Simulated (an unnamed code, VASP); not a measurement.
One calculation of ZnP, two programs

```xyz
2
Lattice="3.4194 0.0000 0.0000 0.0000 3.4194 0.0000 0.0000 0.0000 3.4194" Properties=species:S:1:pos:R:3 pbc="T T T"
Zn    0.0000    0.0000    0.0000
P     1.7097    1.7097    1.7097
```

The cell was built by a generator and needn't be a form met in nature.

Alike in both runs: task band structure; functional BLYP; k mesh 8 × 8 × 8; occupations fermi-dirac, width 0.05 eV; no spin polarisation.

```csv
,VASP,unnamed code
version,VASP 6.6.1,unnamed code
potentials or method,"VASP PAW PBE potentials, release 64 (Zn, P)",unnamed-code PAW
plane-wave cutoff (eV),520,420
valence electrons in the cell,17,17
```

```csv
,VASP,unnamed code,unnamed code less VASP
gap on the k mesh at the Fermi level (eV),none,none,-
pressure (GPa),-6.5,-6.6,-0.10
```

A gap of «none» marks a metal or a gap that the smearing closes.

Caveats: the PAW data sets were made with another functional, which shifts forces and pressure a little (VASP); the PAW data sets come from PBE, with cores solved anew for the run's functional, which leaves a small shift of forces and pressure (unnamed code).

Time and hardware:

- unnamed code: 1.4 s of wall time on 2 threads of an Arm Neoverse V2, started by `dft run input.yaml --threads 2 --pin off --max-ram 5632MiB --backend cpu --events-out ev --progress --plain --runs-dir out`.

Each run was timed once on a host shared with other jobs, which can slow it. A run may also have computed things that aren't shown. The unnamed code was a development build. These times show the scale of the cost.
